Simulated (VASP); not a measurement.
A cell of SnS$_{2}$ (1T layered) near equilibrium:

```
CELL_PARAMETERS angstrom
      1.84990    -3.20411     0.00000
      1.84990     3.20411     0.00000
      0.00000     0.00000     6.80414
ATOMIC_POSITIONS crystal
  Sn 0.00000 0.00000 0.00000
  S  0.33333 0.66667 0.21737
  S  0.66667 0.33333 0.78263
```

Calculation: PBE GGA, VASP's PBE PAW potentials (set 64) (plane waves; VASP).

Without a dispersion term in the relaxation, distances and binding between the weakly bound layers, chains or molecules are unreliable, and so is what depends on them.

| run | ΔE (meV/atom) | σxx | σyy | σzz | largest shear component, with its sign (GPa) |
|---|---|---|---|---|---|
| as it is | 0.0 | 0.00 | 0.00 | -0.04 | 0.00 |
| after one change | 0.1 | -0.49 | -0.12 | -0.04 | 0.00 |
Stress is in GPa, positive when the cell is compressed.

Problem. Name the change that produced these shifts.
(A) biaxial strain of +0.5 % in the xz plane with the ions relaxed
(B) biaxial strain of -1.5 % in the xy plane
(C) shear strain γ_xz = -1.5 % with the ions relaxed
(D) shear strain γ_yz = -4.0 %

Solution. A, biaxial strain of +0.5 % in the xz plane with the ions relaxed

The compound is SnS2 in the 1T layered structure.
